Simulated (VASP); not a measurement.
# Driving VASP from ASE on LaMg

Do ASE scripts that read LaMg from different structure formats give one answer, and do several routes find one equilibrium volume? All runs use LDA. Left out of this account: 1 further run (self-consistent run: a reference on another mesh). The start is a cell from a database of measured crystal structures.

Method: LDA; plane waves and PAW (La, Mg), in VASP 6.6.1.

## 1. The starting structure

Symmetry: Pm-3m, No. 221, cubic system. The conventional cell has a = 3.965 Å, b = 3.965 Å, c = 3.965 Å, α = 90.00°, β = 90.00°, γ = 90.00°. Nearest to La lie 8 Mg at 3.43 Å. Nearest to Mg lie 8 La at 3.43 Å. Farther neighbours are not listed.

Coordinates:

```xyz
2
Lattice="3.9650 0.0000 0.0000 0.0000 3.9650 0.0000 0.0000 0.0000 3.9650" Properties=species:S:1:pos:R:3 pbc="T T T"
La    1.9825    1.9825    1.9825
Mg    0.0000    0.0000    0.0000
```

## 2. Total energy, forces and stress (LDA, through ASE)

A single point through ASE, with the structure typed into the script.

run.py reads:

```python
import numpy as np
from ase.calculators.vasp import Vasp
from ase import Atoms
from ase.dft.bandgap import bandgap

atoms = Atoms(['La', 'Mg'],
              cell=[[3.965, 0.0, 0.0], [0.0, 3.965, 0.0], [0.0, 0.0, 3.965]],
              scaled_positions=[[0.5, 0.5, 0.5], [0.0, 0.0, 0.0]],
              pbc=True)

calc = Vasp(
    xc='lda',
    pp='LDA',
    prec='Accurate',
    encut=400,
    ediff=1e-06,
    nelm=100,
    ismear=-1,
    sigma=0.05,
    lreal=False,
    algo='Normal',
    nbands=12,
    lasph=True,
    lorbit=11,
    lwave=False,
    lcharg=False,
    kpar=2,
    isif=2,
    pp_version='64',
    setups={'La': '', 'Mg': ''},
    kpts=(10, 10, 10),
    gamma=True,
    txt='vasp.out',
)
atoms.calc = calc

print("energy (eV):", round(atoms.get_potential_energy(), 6))
print("Fermi level (eV):", round(calc.get_fermi_level(), 4))
print("forces (eV/A):")
print(np.round(atoms.get_forces(), 4))
print("stress (GPa, Voigt, tension positive):", np.round(atoms.get_stress() * 160.21766, 3))
gap, p1, p2 = bandgap(calc, direct=False)
print("gap on the mesh (eV):", round(gap, 4))
```

PAW data sets: La and Mg (LDA family, release 64).

Run with:

```
$ export ASE_VASP_COMMAND="mpirun -np 2 vasp_std"
$ python run.py
```

What it wrote:

```text
energy (eV): -7.565462
Fermi level (eV): 5.2885
forces (eV/A):
[[0. 0. 0.]
 [0. 0. 0.]]
stress (GPa, Voigt, tension positive): [ 3.066  3.066  3.066 -0.    -0.    -0.   ]
gap on the mesh (eV): 0.0
```

Elapsed: 9.4 s, on 2 MPI ranks of Intel Xeon 6975P-C (Granite Rapids), shared host; peak memory 0.32 GiB.

Lines that name or quote the potential files are left out of all logs, and their timing lines are given in words.

The INCAR that ASE wrote:

```
ENCUT = 400.000000
SIGMA = 0.050000
EDIFF = 1.00e-06
ALGO = Normal
PREC = Accurate
ISIF = 2
ISMEAR = -1
KPAR = 2
LORBIT = 11
NBANDS = 12
NELM = 100
LASPH = .TRUE.
LCHARG = .FALSE.
LWAVE = .FALSE.
LREAL = .FALSE.
```

ASE turned this into the KPOINTS:

```
KPOINTS created by Atomic Simulation Environment
0
Gamma
10 10 10
0 0 0
```

VASP's own log, vasp.out:

```text
[banner, memory and clock lines left out]
running    2 mpi-ranks, on    1 nodes
 distrk:  each k-point on    1 cores,    2 groups
 distr:  one band on    1 cores,    1 groups

 POSCAR found type information on POSCAR LaMg
 POSCAR found :  2 types and       2 ions
 LDA part: xc-table for (Slater(with rela. corr.)+CA(PZ))
 , standard interpolation
 POSCAR, INCAR and KPOINTS ok, starting setup
 FFT: planning ... GRIDC
 FFT: planning ... GRID_SOFT
 FFT: planning ... GRID
 WAVECAR not read
 entering main loop
       N       E                     dE             d eps       ncg     rms          rms(c)
DAV:   1     0.111895323278E+03    0.11190E+03   -0.42004E+03  1352   0.103E+03
DAV:   2     0.198704520523E+01   -0.10991E+03   -0.10777E+03  1784   0.194E+02
DAV:   3    -0.665769175710E+01   -0.86447E+01   -0.84651E+01  1752   0.825E+01
DAV:   4    -0.760871262587E+01   -0.95102E+00   -0.93512E+00  2556   0.206E+01
DAV:   5    -0.765258602969E+01   -0.43873E-01   -0.43771E-01  2260   0.406E+00    0.219E+00
DAV:   6    -0.759477933438E+01    0.57807E-01   -0.13778E-01  2596   0.247E+00    0.132E+00
DAV:   7    -0.757517393971E+01    0.19605E-01   -0.39539E-02  2456   0.771E-01    0.336E-01
DAV:   8    -0.757334917435E+01    0.18248E-02   -0.31028E-03  2584   0.472E-01    0.434E-02
DAV:   9    -0.757328845095E+01    0.60723E-04   -0.15771E-04  2224   0.711E-02    0.142E-02
DAV:  10    -0.757328198639E+01    0.64646E-05   -0.18711E-05  2548   0.416E-02    0.347E-03
DAV:  11    -0.757328179545E+01    0.19094E-06   -0.54421E-07  1808   0.473E-03
   1 F= -.75732818E+01 E0= -.75654616E+01  d E =-.156404E-01
```

Parts of OUTCAR (step 2):

```text
ion  position               nearest neighbor table
   1  0.500  0.500  0.500-   2 3.43   2 3.43   2 3.43   2 3.43   2 3.43   2 3.43   2 3.43   2 3.43

  LATTYP: Found a simple cubic cell.
 ALAT       =     3.9650000000

 Subroutine GETGRP returns: Found 48 space group operations
 (whereof 48 operations were pure point group operations)

The static configuration has the point symmetry O_h .

 Found     56 irreducible k-points:

   k-points           NKPTS =     56   k-points in BZ     NKDIM =     56   number of bands    NBANDS=     12

   dimension x,y,z NGX =    28 NGY =   28 NGZ =   28
   dimension x,y,z NGXF=    56 NGYF=   56 NGZF=   56

   ENCUT  =  400.0 eV  29.40 Ry    5.42 a.u.   6.47  6.47  6.47*2*pi/ulx,y,z

   NELECT =      13.0000    total number of electrons

 k-points in reciprocal lattice and weights: KPOINTS created by Atomic Simulation Env
   0.00000000  0.00000000  0.00000000       0.001
   0.10000000  0.00000000  0.00000000       0.006
   0.20000000  0.00000000  0.00000000       0.006
   0.30000000  0.00000000  0.00000000       0.006
   0.40000000  0.00000000  0.00000000       0.006
   0.50000000  0.00000000  0.00000000       0.003
   0.10000000  0.10000000  0.00000000       0.012
   0.20000000  0.10000000  0.00000000       0.024
   0.30000000  0.10000000  0.00000000       0.024
[...]
0.50000000  0.50000000  0.40000000       0.006
   0.50000000  0.50000000  0.50000000       0.001

 average (electrostatic) potential at core
       1 -99.1978       2 -36.0763

 E-fermi :   5.2885

 k-point     1 :       0.0000    0.0000    0.0000
  band No.  band energies     occupation
    ...
      3     -11.0392      2.00000
      4     -11.0392      2.00000
      5       0.4907      2.00000
      6       4.7179      1.99998
      7       4.7179      1.99998
      8       6.7324      0.00000
      9       6.7324      0.00000
     10       6.7345      0.00000
     11       6.7942      0.00000
     12       6.7943      0.00000

 k-point     2 :       0.1000    0.0000    0.0000
  band No.  band energies     occupation
    ...
      3     -11.0347      2.00000
      4     -11.0347      2.00000
      5       0.6275      2.00000
      6       4.7715      1.99994
      7       4.7908      1.99990
      8       6.6814      0.00000
      9       6.7293      0.00000
     10       6.7307      0.00000
     11       6.7927      0.00000
     12       6.7959      0.00000

 k-point     3 :       0.2000    0.0000    0.0000
  band No.  band energies     occupation
    ...
      3     -11.0229      2.00000
      4     -11.0229      2.00000
      5       1.0134      2.00000
      6       4.8736      1.99950
      7       4.9235      1.99865
      8       6.5690      0.00000
      9       6.7153      0.00000
     10       6.7175      0.00000
     11       6.7343      0.00000
     12       6.8010      0.00000

  Total       -1.1929557     -1.1929557     -1.1929557      0.0000000      0.0000000      0.0000000
  in kB      -30.6623425    -30.6623425    -30.6623425      0.0000000      0.0000000      0.0000000
  external PRESSURE =     -30.6623425 kB  Pullay stress =       0.0000000 kB

  energy-cutoff  :      400.00
  volume of cell :       62.33
      direct lattice vectors                 reciprocal lattice vectors
     3.965000000  0.000000000  0.000000000     0.252206810  0.000000000  0.000000000
     0.000000000  3.965000000  0.000000000     0.000000000  0.252206810  0.000000000
     0.000000000  0.000000000  3.965000000     0.000000000  0.000000000  0.252206810

 POSITION                                       TOTAL-FORCE (eV/Angst)
 -----------------------------------------------------------------------------------
      1.98250      1.98250      1.98250         0.000000      0.000000      0.000000
      0.00000      0.00000      0.00000         0.000000      0.000000      0.000000
 -----------------------------------------------------------------------------------
    total drift:                                0.000000      0.000000      0.000000

  FREE ENERGIE OF THE ION-ELECTRON SYSTEM (eV)
  ---------------------------------------------------
  free  energy   TOTEN  =        -7.5732817955 eV

  energy  without entropy=       -7.5576414001  energy(sigma->0) =       -7.56546160

 total charge
# of ion       s       p       d       f       tot
--------------------------------------------------
    1        2.063   5.580   0.815   0.081   8.539
    2        0.252   0.121   0.010   0.000   0.382
--------------------------------------------------
tot          2.315   5.701   0.824   0.081   8.921

[... 3 further parts left out ...]
```

This run has no spin polarisation. Its electron count is odd, so without a moment it is a metal by construction. At this level the cell is under a tension of 3.1 GPa, so at these settings it is away from equilibrium.

Numbers from this step:

```
SCF cycles              : 11
electrons               : 13
bands                   : 12
irreducible k-points    : 56
symmetry operations     : 48
free energy (TOTEN)     : -7.573 eV
energy at zero smearing : -7.565 eV
Fermi energy            : 5.288 eV
pressure                : -3.066 GPa
metallic                : yes
```

The pressure is -3.07 GPa and the largest force 0.000 eV/Å, so the cell is not at a minimum at these settings.

## 3. Total energy, forces and stress (LDA, through ASE), try 2

The single point through ASE, with the structure read from a CIF with its space group. The mesh changes to 6×6×6, so this is no clean test of the format.

Changes to run.py since step 2:

```diff
@@ -2,9 +2,6 @@
 from ase.calculators.vasp import Vasp
-from ase import Atoms
+from ase.io import read
 from ase.dft.bandgap import bandgap
 
-atoms = Atoms(['La', 'Mg'],
-              cell=[[3.965, 0.0, 0.0], [0.0, 3.965, 0.0], [0.0, 0.0, 3.965]],
-              scaled_positions=[[0.5, 0.5, 0.5], [0.0, 0.0, 0.0]],
-              pbc=True)
+atoms = read('LaMg.cif')
 
@@ -30,3 +27,3 @@
     setups={'La': '', 'Mg': ''},
-    kpts=(10, 10, 10),
+    kpts=(6, 6, 6),
     gamma=True,
```

LaMg.cif reads:

```cif
data_LaMg
_cell_length_a 3.96500000
_cell_length_b 3.96500000
_cell_length_c 3.96500000
_cell_angle_alpha 90.00000000
_cell_angle_beta 90.00000000
_cell_angle_gamma 90.00000000
_space_group_name_H-M_alt 'Pm-3m'
_space_group_name_Hall '-P 4 2 3'
_space_group_IT_number 221
loop_
_space_group_symop_operation_xyz
'x,y,z'
'-x,-y,-z'
'-y,x,z'
'y,-x,-z'
'-x,-y,z'
'x,y,-z'
'y,-x,z'
'-y,x,-z'
'x,-y,-z'
'-x,y,z'
'-y,-x,-z'
'y,x,z'
'-x,y,-z'
'x,-y,z'
'y,x,-z'
'-y,-x,z'
'z,x,y'
'-z,-x,-y'
'z,-y,x'
'-z,y,-x'
'z,-x,-y'
'-z,x,y'
'z,y,-x'
'-z,-y,x'
'-z,x,-y'
'z,-x,y'
'-z,-y,-x'
'z,y,x'
'-z,-x,y'
'z,x,-y'
'-z,y,x'
'z,-y,-x'
'y,z,x'
'-y,-z,-x'
'x,z,-y'
'-x,-z,y'
'-y,z,-x'
'y,-z,x'
'-x,z,y'
'x,-z,-y'
'-y,-z,x'
'y,z,-x'
'-x,-z,-y'
'x,z,y'
'y,-z,-x'
'-y,z,x'
'x,-z,y'
'-x,z,-y'
loop_
_atom_site_label
_atom_site_type_symbol
_atom_site_symmetry_multiplicity
_atom_site_Wyckoff_symbol
_atom_site_fract_x
_atom_site_fract_y
_atom_site_fract_z
_atom_site_occupancy
La1 La 1 b 0.5000000000 0.5000000000 0.5000000000 1
Mg1 Mg 1 a 0.0000000000 0.0000000000 0.0000000000 1
```

What it wrote:

```text
energy (eV): -7.542778
Fermi level (eV): 5.2283
forces (eV/A):
[[0. 0. 0.]
 [0. 0. 0.]]
stress (GPa, Voigt, tension positive): [2.764 2.764 2.764 0.    0.    0.   ]
gap on the mesh (eV): 0.0
```

Run time: 4 s. Hardware: 2 MPI ranks; peak memory 0.28 GiB; 6.4 s of CPU time.

The INCAR that ASE wrote:

```
ENCUT = 400.000000
SIGMA = 0.050000
EDIFF = 1.00e-06
ALGO = Normal
PREC = Accurate
ISIF = 2
ISMEAR = -1
KPAR = 2
LORBIT = 11
NBANDS = 12
NELM = 100
LASPH = .TRUE.
LCHARG = .FALSE.
LWAVE = .FALSE.
LREAL = .FALSE.
```

The KPOINTS that ASE wrote:

```
KPOINTS created by Atomic Simulation Environment
0
Gamma
6 6 6
0 0 0
```

VASP's own log, vasp.out:

```text
[... set-up lines as in an earlier step ...]
 entering main loop
       N       E                     dE             d eps       ncg     rms          rms(c)
DAV:   1     0.112312331146E+03    0.11231E+03   -0.40700E+03   480   0.993E+02
DAV:   2     0.725644294843E+00   -0.11159E+03   -0.10985E+03   672   0.200E+02
DAV:   3    -0.659041641788E+01   -0.73161E+01   -0.71241E+01   604   0.752E+01
DAV:   4    -0.759946220068E+01   -0.10090E+01   -0.99249E+00   908   0.205E+01
DAV:   5    -0.763088716002E+01   -0.31425E-01   -0.31358E-01   776   0.376E+00    0.212E+00
DAV:   6    -0.757546010484E+01    0.55427E-01   -0.12490E-01   920   0.240E+00    0.131E+00
DAV:   7    -0.755800899768E+01    0.17451E-01   -0.26927E-02   864   0.644E-01    0.381E-01
DAV:   8    -0.755595530628E+01    0.20537E-02   -0.26580E-03   920   0.424E-01    0.467E-02
DAV:   9    -0.755587863293E+01    0.76673E-04   -0.19015E-04   800   0.716E-02    0.105E-02
DAV:  10    -0.755587644412E+01    0.21888E-05   -0.28068E-05   896   0.519E-02    0.380E-03
DAV:  11    -0.755587635522E+01    0.88896E-07   -0.13737E-06   848   0.715E-03
   1 F= -.75558764E+01 E0= -.75427777E+01  d E =-.261973E-01
```

Parts of OUTCAR (step 3):

```text
The static configuration has the point symmetry O_h .

 Found     20 irreducible k-points:

   k-points           NKPTS =     20   k-points in BZ     NKDIM =     20   number of bands    NBANDS=     12

   NELECT =      13.0000    total number of electrons

 E-fermi :   5.2283

 k-point     1 :       0.0000    0.0000    0.0000
  band No.  band energies     occupation
    ...
      3     -11.0549      2.00000
      4     -11.0549      2.00000
      5       0.4959      2.00000
      6       4.7068      1.99994
      7       4.7068      1.99994
      8       6.7306      0.00000
      9       6.7306      0.00000
     10       6.7323      0.00000
     11       6.7932      0.00000
     12       6.7932      0.00000

 k-point     2 :       0.1667    0.0000    0.0000
  band No.  band energies     occupation
    ...
      3     -11.0432      2.00000
      4     -11.0432      2.00000
      5       0.8655      2.00000
      6       4.8517      1.99893
      7       4.8569      1.99881
      8       6.6027      0.00000
      9       6.7199      0.00000
     10       6.7212      0.00000
     11       6.7503      0.00000
     12       6.7976      0.00000

  Total       -1.0753666     -1.0753666     -1.0753666     -0.0000000      0.0000000     -0.0000000
  in kB      -27.6399685    -27.6399685    -27.6399685     -0.0000000      0.0000000     -0.0000000
  external PRESSURE =     -27.6399685 kB  Pullay stress =       0.0000000 kB

 POSITION                                       TOTAL-FORCE (eV/Angst)
 -----------------------------------------------------------------------------------
      1.98250      1.98250      1.98250         0.000000      0.000000      0.000000
      0.00000      0.00000      0.00000         0.000000      0.000000      0.000000
 -----------------------------------------------------------------------------------
    total drift:                               -0.000000      0.000000      0.000000

  FREE ENERGIE OF THE ION-ELECTRON SYSTEM (eV)
  ---------------------------------------------------
  free  energy   TOTEN  =        -7.5558763552 eV

  energy  without entropy=       -7.5296790623  energy(sigma->0) =       -7.54277771

 total charge
# of ion       s       p       d       f       tot
--------------------------------------------------
    1        2.063   5.584   0.802   0.085   8.534
    2        0.250   0.124   0.009   0.000   0.383
--------------------------------------------------
tot          2.314   5.707   0.811   0.085   8.917

[... 6 parts as in an earlier step ...]

[... 6 further parts left out ...]
```

The k-mesh is coarse for a metal. At this level the cell is under a tension of 2.8 GPa, so at these settings it is away from equilibrium.

Numbers from this step:

```yaml
irreducible_k_points: 20
free_energy_toten: -7.556 eV
energy_at_zero_smearing: -7.543 eV
fermi_energy: 5.228 eV
pressure: -2.764 GPa
```

The energy lies +11.34 meV an atom from the first script, on another mesh.

[end of part 1 of 3]

[Lines on the potential files, build, host, timing and source positions are cut from VASP's logs without a mark.]

[Logs are printed without paths, hosts, clocks, repeated set-up lines and the standing remarks that a program may print on its own settings, such as how far it seeks lower states.]

[Hosts, paths, dates, database ids (printed as entryN), source tags and the programs' standing remarks are cut or masked in the printed files.]

[A measured line is paired with the nearest computed mode of its activity, which favours agreement.]

[In band tables of VASP the shares of atoms and orbitals are scaled to a sum of 1 inside the atoms' spheres.]
